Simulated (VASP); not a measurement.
Consider the following.

```yaml
crystal:
  lattice:
    - [2.71230, 0.00000, 0.00000]
    - [-1.35615, 2.34892, 0.00000]
    - [0.00000, 0.00000, 4.67066]
  atoms:
    - { symbol: Pt, position: [0.66667, 0.33333, 0.75000] }
    - { symbol: Pt, position: [0.33333, 0.66667, 0.25000] }
```

Level of theory: LDA (Ceperley-Alder, Perdew-Zunger), VASP's LDA PAW potentials (set 64) (plane waves; VASP). Numerical set-up: 400 eV cut-off, 17×17×9 Γ-centred mesh, tetrahedra with Blöchl corrections, potentials Pt.

Unless said otherwise, spin-orbit coupling is left out, though it shifts the bands of the heavy elements here.

**Question.** Tabulate the total density of states (states/eV per cell) against energy (eV; zero at the valence-band maximum or, without a gap, the Fermi level).

**Answer.** 
(E (eV), DOS (states/eV)): (-9.97, 0.08); (-9.74, 0.10); (-9.52, 0.13); (-9.30, 0.15); (-9.07, 0.17); (-8.85, 0.20); (-8.63, 0.23); (-8.40, 0.25); (-8.18, 0.30); (-7.96, 0.35); (-7.73, 0.45); (-7.51, 0.62); (-7.28, 1.19); (-7.06, 1.88); (-6.84, 2.23); (-6.50, 2.25); (-6.28, 2.15); (-6.05, 2.16); (-5.83, 1.93); (-5.61, 3.77); (-5.38, 2.92); (-5.16, 2.33); (-4.93, 3.13); (-4.71, 2.63); (-4.49, 1.99); (-4.26, 2.27); (-4.04, 3.96); (-3.82, 3.23); (-3.59, 3.25); (-3.37, 3.03); (-3.15, 3.19); (-2.92, 3.68); (-2.70, 2.79); (-2.47, 2.40); (-2.25, 2.00); (-2.03, 2.40); (-1.80, 2.25); (-1.58, 2.02); (-1.35, 1.92); (-1.13, 1.97); (-0.91, 2.41); (-0.68, 2.77); (-0.46, 3.10); (-0.24, 4.05); (-0.01, 3.23); (0.32, 2.14); (0.55, 0.62); (0.77, 0.55); (0.99, 0.56); (1.22, 0.57); (1.44, 0.56); (1.67, 0.56); (1.89, 0.55); (2.11, 0.55); (2.34, 0.54); (2.56, 0.54); (2.78, 0.50); (3.01, 0.49); (3.23, 0.48); (3.46, 0.47)
Within 2 eV below the Fermi level the largest weight inside VASP's projection spheres is Pt d.

The structure comes from a computed database's Pt entry (P6_3/mmc); how it stands against other phases isn't given here. It was relaxed first, which changed the volume by -6 %.
